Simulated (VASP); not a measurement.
Consider the following.

```xyz
4
Lattice="2.9697 0.0000 0.0000 -0.9899 2.7999 0.0000 0.0000 0.0000 24.4372" Properties=species:S:1:pos:R:3 pbc="T T T"
Li     1.9798     0.7000     8.6137
Li     0.0000     2.0999    10.9795
Li     1.9798     0.7000    13.4577
Li     0.0000     2.0999    15.8236
```

Calculation: PBE GGA, VASP's PBE PAW potentials (set 64) (plane waves; VASP). Settings: PREC = Normal, 450 eV cut-off, 10×10×1 Γ-centred mesh, first-order Methfessel-Paxton smearing of 0.10 eV, potentials Li_sv.

**Question.** What does the run give for the energy per atom (σ→0), band gap (on the k-mesh) with the smallest direct gap where there is one?

**Answer.** 
```yaml
band gap (on the k-mesh): none (metal, semimetal or under 0.01 eV)
energy per atom (σ→0): -1.775 eV/atom
```

The cell is a thin slab with vacuum, built from Li (bcc): (110) face.
